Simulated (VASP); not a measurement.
# AgF (F-43m) in VASP: single point with r2SCAN

Aim: the single point of AgF with r2SCAN.

Everything below comes from runs of VASP 6.6.1. Logs are shortened: lines on timing, memory, paths and dates and some standing lists are left out, and cuts for length are marked.

## Step 1: The cell of the first run

It takes space group F-43m (No. 216, cubic). Conventional cell: a = 5.348 Å, b = 5.348 Å, c = 5.348 Å, α = 90.00°, β = 90.00°, γ = 90.00°. Within 3.1 Å of Ag (site symmetry -43m) lie 4 F at 2.32 Å. Within 3.1 Å of F (site symmetry -43m) lie 4 Ag at 2.32 Å.

## Step 2: Single point, r2SCAN

Contents of POSCAR:

```
AgF
1.0
    0.0000000000      2.6741814736      2.6741814736
    2.6741814736      0.0000000000      2.6741814736
    2.6741814736      2.6741814736      0.0000000000
Ag F
1 1
Direct
    0.0000000000      0.0000000000      0.0000000000
    0.2500000000      0.2500000000      0.2500000000
```

Contents of INCAR.step1:

```
ALGO = Normal
EDIFF = 1E-5
ENCUT = 770
GGA = PE
GGA_COMPAT = F
ISMEAR = -1
LASPH = T
LCHARG = F
LREAL = F
LWAVE = T
NBANDS = 20
NELM = 120
PREC = Accurate
SIGMA = 0.02
```

Contents of INCAR.step2:

```
ALGO = Normal
EDIFF = 1E-6
ENCUT = 770
GGA_COMPAT = F
ISIF = 2
ISMEAR = -1
ISTART = 1
LASPH = T
LCHARG = F
LMIXTAU = T
LREAL = F
LWAVE = F
METAGGA = R2SCAN
NBANDS = 20
NELM = 120
PREC = Accurate
SIGMA = 0.02
```

Contents of KPOINTS:

```
k-points
0
Gamma
  6 6 6
```

Potentials or basis: VASP PAW PBE potentials, release 64 (Ag_sv_GW, F).

On the command line:

```console
> cat potpaw_PBE.64/Ag_sv_GW/POTCAR potpaw_PBE.64/F/POTCAR > POTCAR
> cp INCAR.step1 INCAR
> mpirun -np 1 vasp_std > vasp.out
> cp INCAR.step2 INCAR
> mpirun -np 1 vasp_std > vasp.out
```

OUTCAR:

```text
EDIFF = 1E-6
   ENCUT = 770
   ISIF = 2
   ISMEAR = -1
   ISTART = 1
   LASPH = T
   LREAL = F
   METAGGA = R2SCAN
   NELM = 120
   PREC = Accurate

 ion  position               nearest neighbor table
   1  0.000  0.000  0.000-
   2  0.250  0.250  0.250-

  LATTYP: Found a face centered cubic cell.
 ALAT       =     5.3483629472

  Lattice vectors:

 A1 = (   0.0000000000,   2.6741814736,   2.6741814736)
 A2 = (   2.6741814736,   0.0000000000,   2.6741814736)
 A3 = (   2.6741814736,   2.6741814736,   0.0000000000)

Analysis of symmetry for initial positions (statically):
=====================================================================
 Subroutine PRICEL returns:
 Original cell was already a primitive cell.

 Routine SETGRP: Setting up the symmetry group for a
 face centered cubic supercell.

 Subroutine GETGRP returns: Found 24 space group operations
 (whereof 24 operations were pure point group operations)
 out of a pool of 48 trial point group operations.

The static configuration has the point symmetry T_d .

Analysis of symmetry for dynamics (positions and initial velocities):
=====================================================================
 Subroutine PRICEL returns:
 Original cell was already a primitive cell.

 Routine SETGRP: Setting up the symmetry group for a
 face centered cubic supercell.

 Subroutine GETGRP returns: Found 24 space group operations
 (whereof 24 operations were pure point group operations)
 out of a pool of 48 trial point group operations.

The dynamic configuration has the point symmetry T_d .

 Subroutine INISYM returns: Found 24 space group operations
 (whereof 24 operations are pure point group operations),
 and found     1 'primitive' translations

----------------------------------------------------------------------------------------

                                     Primitive cell

  volume of cell :      38.2475

  direct lattice vectors                    reciprocal lattice vectors
     0.000000000  2.674181474  2.674181474    -0.186973100  0.186973100  0.186973100
     2.674181474  0.000000000  2.674181474     0.186973100 -0.186973100  0.186973100
     2.674181474  2.674181474  0.000000000     0.186973100  0.186973100 -0.186973100

  length of vectors
     3.781863708  3.781863708  3.781863708     0.323846909  0.323846909  0.323846909

  position of ions in fractional coordinates (direct lattice)
     0.000000000  0.000000000  0.000000000
     0.250000000  0.250000000  0.250000000

  ion indices of the primitive-cell ions
   primitive index   ion index
                 1           1
                 2           2

----------------------------------------------------------------------------------------

 KPOINTS: k-points

Automatic generation of k-mesh.
 Grid dimensions read from file:
 generate k-points for:    6    6    6

 Generating k-lattice:

  Cartesian coordinates                     Fractional coordinates (reciprocal lattice)
    -0.031162183  0.031162183  0.031162183     0.166666667  0.000000000  0.000000000
     0.031162183 -0.031162183  0.031162183     0.000000000  0.166666667  0.000000000
     0.031162183  0.031162183 -0.031162183     0.000000000  0.000000000  0.166666667

  Length of vectors
     0.053974485  0.053974485  0.053974485

  Shift w.r.t. Gamma in fractional coordinates (k-lattice)
     0.000000000  0.000000000  0.000000000

 Subroutine IBZKPT returns following result:
 ===========================================

 Found     16 irreducible k-points:

 Following reciprocal coordinates:
            Coordinates               Weight
  0.000000  0.000000  0.000000      1.000000
  0.166667  0.000000  0.000000      8.000000
  0.333333  0.000000  0.000000      8.000000
  0.500000  0.000000  0.000000      4.000000
  0.166667  0.166667  0.000000      6.000000
  0.333333  0.166667  0.000000     24.000000
[... 8 lines left out ...]
 -0.333333  0.333333  0.166667     24.000000
 -0.333333  0.500000  0.166667     12.000000
   k-points           NKPTS =     16   k-points in BZ     NKDIM =     16   number of bands    NBANDS=     20
   number of dos      NEDOS =    301   number of ions     NIONS =      2
   total plane-waves  NPLWV =  46656
   dimension x,y,z NGX =    36 NGY =   36 NGZ =   36
   dimension x,y,z NGXF=    72 NGYF=   72 NGZF=   72
   ions per type =               1   1
   NGX,Y,Z   is equivalent  to a cutoff of  15.83, 15.83, 15.83 a.u.
   NGXF,Y,Z  is equivalent  to a cutoff of  31.65, 31.65, 31.65 a.u.
 SYSTEM =  unknown system
   PREC   = accura    normal or accurate (medium, high low for compatibility)
   ISTART =      1    job   : 0-new  1-cont  2-samecut
   ICHARG =      0    charge: 1-file 2-atom 10-const
   ISPIN  =      1    spin polarized calculation?
   LNONCOLLINEAR =      F non collinear calculations
   LSORBIT =      F    spin-orbit coupling
   LASPH  =      T    aspherical Exc in radial PAW
   ENCUT  =  770.0 eV  56.59 Ry    7.52 a.u.   8.56  8.56  8.56*2*pi/ulx,y,z
   NELM   =    120;   NELMIN=  2; NELMDL=  0     # of ELM steps
   EDIFF  = 0.1E-05   stopping-criterion for ELM
   LREAL  =      F    real-space projection
   EDIFFG = 0.1E-04   stopping-criterion for IOM
   NSW    =      0    number of steps for IOM
   IBRION =     -1    ionic relax: 0-MD 1-quasi-New 2-CG
   NFREE  =      0    steps in history (QN), initial steepest desc. (CG)
   ISIF   =      2    stress and relaxation
   ISYM   =      2    0-nonsym 1-usesym 2-fastsym
   POTIM  = 0.5000    time-step for ionic-motion
   TEBEG  =    0.0;   TEEND  =   0.0 temperature during run
   PSTRESS=    0.0 pullay stress
   NELECT =      26.0000    total number of electrons
   NUPDOWN=      -1.0000    fix difference up-down
   EMIN   =  10.00;   EMAX   =-10.00  energy-range for DOS
   EFERMI =   0.00;   METHOD = LEGACY
   ISMEAR =    -1;   SIGMA  =   0.02  broadening in eV -4-tet -1-fermi 0-gaus
   EFERMI_NEDOS =   21; number of points for ismear=-14 and -15
   IALGO  =     38    algorithm
   IMIX   =      4    mixing-type and parameters
     AMIX     =   0.40;   BMIX     =  1.00
     AMIX_MAG =   1.60;   BMIX_MAG =  1.00
  volume/ion in A,a.u.               =      19.12       129.05
  Fermi-wavevector in a.u.,A,eV,Ry     =   1.439456  2.720177 28.191730  2.072034
  Thomas-Fermi vector in A             =   2.558310
   LORBIT       =      0    0 simple, 1 ext, 2 COOP (PROOUT), +10 PAW based schemes
   METAGGA = R2SCAN    functional components
   LHFCALC =     F    Hartree Fock is set to
   AEXX    =    0.0000 exact exchange contribution
   IVDW    =     0    specifies the selected vdW correction
   LEPSILON=     F    determine dielectric tensor
   LRPA    =     F    only Hartree local field effects (RPA)
 non-spin polarized calculation
  energy-cutoff  :      770.00
  volume of cell :       38.25
 maximum number of plane-waves:      1874
 NGX is ok and might be reduce to    36
   NGX = 17   NGY = 17   NGZ = 17

 number of electron      25.9999997 magnetization

 Free energy of the ion-electron system (eV)
  ---------------------------------------------------
  ext. energy  EPLUGINS =         0.00000000
  ---------------------------------------------------
  free energy    TOTEN  =       -24.39688711 eV

  energy without entropy =      -24.39688679  energy(sigma->0) =      -24.39688695

 E-fermi :   0.5583     XC(G=0):  -9.7420

 val. band max:        0.3397690701   @ k =   0.0000   0.0000   0.0000
 cond. band min:       0.7489153298   @ k =   0.0000   0.0000   0.0000
 fundamental gap:      0.4091462597
 Fermi energy:         0.5583194627

 k-point     1 :       0.0000    0.0000    0.0000
  band No.  band energies     occupation
      1     -90.9270      2.00000
      2     -53.6197      2.00000
      3     -53.6197      2.00000
      4     -53.6197      2.00000
      5     -22.8594      2.00000
      6      -4.0985      2.00000
[... 12 lines left out ...]
     19      18.6321      0.00000
     20      18.6321      0.00000

 k-point     2 :       0.1667    0.0000    0.0000
  band No.  band energies     occupation
      1     -90.9269      2.00000
      2     -53.6211      2.00000
      3     -53.6200      2.00000
      4     -53.6200      2.00000
      5     -22.8452      2.00000
      6      -4.1536      2.00000
[... 12 lines left out ...]
     19      18.2794      0.00000
     20      18.2794      0.00000

 k-point     3 :       0.3333    0.0000    0.0000
  band No.  band energies     occupation
      1     -90.9268      2.00000
      2     -53.6238      2.00000
      3     -53.6204      2.00000
      4     -53.6204      2.00000
      5     -22.8170      2.00000
      6      -4.1371      2.00000
[... 12 lines left out ...]
     19      18.2326      0.00000
     20      18.2326      0.00000

 k-point     4 :       0.5000    0.0000    0.0000
  band No.  band energies     occupation
      1     -90.9268      2.00000
      2     -53.6252      2.00000
      3     -53.6206      2.00000
      4     -53.6206      2.00000
      5     -22.8030      2.00000
      6      -4.0620      2.00000
[... 12 lines left out ...]
     19      18.4328      0.00000
     20      18.4328      0.00000

 k-point     5 :       0.1667    0.1667    0.0000
  band No.  band energies     occupation
      1     -90.9269      2.00000
      2     -53.6211      2.00000
      3     -53.6203      2.00000
      4     -53.6203      2.00000
      5     -22.8405      2.00000
      6      -4.2192      2.00000
[... 12 lines left out ...]
     19      20.0974      0.00000
     20      20.4394      0.00000
[... 169 lines left out ...]
      6      -4.3261      2.00000
[... 12 lines left out ...]
     19      17.4261      0.00000
     20      22.4173      0.00000

 k-point    14 :       0.5000    0.3333    0.1667
  band No.  band energies     occupation
      1     -90.9268      2.00000
      2     -53.6240      2.00000
      3     -53.6220      2.00000
      4     -53.6211      2.00000
      5     -22.7986      2.00000
      6      -4.1554      2.00000
[... 12 lines left out ...]
     19      19.1386      0.00000
     20      19.8021      0.00000

 k-point    15 :      -0.3333    0.3333    0.1667
  band No.  band energies     occupation
      1     -90.9267      2.00000
      2     -53.6242      2.00000
      3     -53.6227      2.00000
      4     -53.6214      2.00000
      5     -22.7895      2.00000
      6      -4.0478      2.00000
[... 12 lines left out ...]
     19      18.6162      0.00000
     20      21.0007      0.00000

 k-point    16 :      -0.3333    0.5000    0.1667
  band No.  band energies     occupation
      1     -90.9267      2.00000
      2     -53.6244      2.00000
      3     -53.6226      2.00000
      4     -53.6218      2.00000
      5     -22.7850      2.00000
      6      -4.1641      2.00000
[... 12 lines left out ...]
     19      19.1864      0.00000
     20      20.6711      0.00000

------------------------ aborting loop because EDIFF is reached ----------------------------------------

  FORCE on cell =-STRESS in cart. coord.  units (eV):
  Direction    XX          YY          ZZ          XY          YZ          ZX
  --------------------------------------------------------------------------------------
  -------------------------------------------------------------------------------------
  Total       -0.0589564     -0.0589564     -0.0589564      0.0000000      0.0000000      0.0000000
  in kB       -2.4696689     -2.4696689     -2.4696689      0.0000000      0.0000000      0.0000000
  external PRESSURE =      -2.4696689 kB  Pullay stress =       0.0000000 kB

 VOLUME and BASIS-vectors are now :
 -----------------------------------------------------------------------------
  energy-cutoff  :      770.00
  volume of cell :       38.25
      direct lattice vectors                 reciprocal lattice vectors
     0.000000000  2.674181474  2.674181474    -0.186973100  0.186973100  0.186973100
     2.674181474  0.000000000  2.674181474     0.186973100 -0.186973100  0.186973100
     2.674181474  2.674181474  0.000000000     0.186973100  0.186973100 -0.186973100

 POSITION                                       TOTAL-FORCE (eV/Angst)
 -----------------------------------------------------------------------------------
      0.00000      0.00000      0.00000         0.000000      0.000000      0.000000
      1.33709      1.33709      1.33709        -0.000000     -0.000000     -0.000000
 -----------------------------------------------------------------------------------
    total drift:                                0.000000      0.000000     -0.000000

  FREE ENERGIE OF THE ION-ELECTRON SYSTEM (eV)
  ---------------------------------------------------
  free  energy   TOTEN  =       -24.3968871059 eV

  energy  without entropy=      -24.3968867931  energy(sigma->0) =      -24.39688695
```

It took 46 s on 1 thread of Intel Xeon 6975P-C (Granite Rapids), shared host; peak memory 0.23 GiB.

Results:

```yaml
Free_energy: -24.3969 eV
Pressure: -0.2 GPa
Band_gap_on_the_k_mesh: 0.41 eV
```

Levels at points of the mesh, in eV from the valence-band top:
```
           k point  band 10  band 11  band 12  band 13  band 14  band 15  band 16  band 17
(0.00, 0.00, 0.00)    -1.36     0.00     0.00     0.00     0.41    13.81    13.81    13.81
(0.50, 0.00, 0.00)    -1.27    -1.27    -0.36    -0.36     5.01     5.86    13.41    13.41
(0.50, 0.50, 0.00)    -1.17    -1.12    -0.71    -0.71     6.12     7.05    11.29    11.87
```

Caveat: the structure was generated, so it needn't be the stable form of AgF; semilocal functionals underestimate gaps, and a narrow one can read as zero; the PAW data sets were made with another functional, which shifts forces and pressure a little.
